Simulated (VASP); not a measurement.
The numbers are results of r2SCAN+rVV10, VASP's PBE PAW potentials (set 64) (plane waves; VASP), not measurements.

A VASP calculation is set up with these files.

**INCAR**
```
SIGMA  =  0.1   ! width (eV)
ALGO  =  Normal   ! blocked Davidson
BPARAM  =  11.95
LCHARG  =  F
LWAVE  =  F
ISIF  =  3   ! ions, shape and volume
NELM  =  100
SYSTEM  =  MoP
LUSE_VDW  =  T
LASPH  =  T
LMAXMIX  =  4   ! l cut-off of mixed one-centre charges
LREAL  =  F
METAGGA  =  R2SCAN
EDIFFG  =  -0.01
LMIXTAU  =  T
CPARAM  =  0.0093
NSW  =  60   ! most ionic steps
ISMEAR  =  1
PREC  =  Accurate
ENCUT  =  400   ! plane-wave cut-off (eV)
IBRION  =  2   ! conjugate gradients
EDIFF  =  1E-6
```

POSCAR:
```
MoP
1.0
  3.2247718018   0.0000000000   0.0000000000
 -1.6123859009   2.7927344256   0.0000000000
  0.0000000000   0.0000000000   3.1829226303
Mo P
1 1
Cart
  0.0000000000   0.0000000000   0.0000000000
 -0.0000016124   1.8618238813   1.5914613152
```

### KPOINTS
```
Automatic mesh
0
Gamma
12 12 10
0 0 0
```

POTCAR, in this order: Mo_sv P (PBE.64 set). Program: vasp_std.

Task: Predict the energy per atom (σ→0) and band gap (on the k-mesh).

Result: 
```json
{
  "energy per atom (σ→0)": "-18.092 eV/atom",
  "band gap (on the k-mesh)": "none (metal, semimetal or under 0.01 eV)"
}
```

OSZICAR:
```
...
DAV:   8    -0.361849100952E+02    0.26682E-06   -0.11343E-07  1482   0.370E-03
   4 F= -.36184910E+02 E0= -.36184888E+02  d E =0.209942E-05
       N       E                     dE             d eps       ncg     rms          rms(c)
DAV:   1    -0.361850013095E+02   -0.90947E-04   -0.25468E-03  3074   0.608E-01    0.936E-02
DAV:   2    -0.361849214784E+02    0.79831E-04   -0.27853E-04  3059   0.181E-01    0.192E-02
DAV:   3    -0.361849186020E+02    0.28764E-05   -0.11342E-05  3359   0.339E-02    0.102E-02
DAV:   4    -0.361849183916E+02    0.21043E-06   -0.76400E-06  3169   0.235E-02
   5 F= -.36184918E+02 E0= -.36184895E+02  d E =-.619701E-05
```

The structure comes from a measured MoP entry (P-6m2) of the Crystallography Open Database, whose conditions weren't checked. This run relaxes it. Symmetry was kept, so distortions that lower it aren't found. The start is the result of an earlier pass. The electron count is odd and the run is not spin-polarised, which forces a metal.
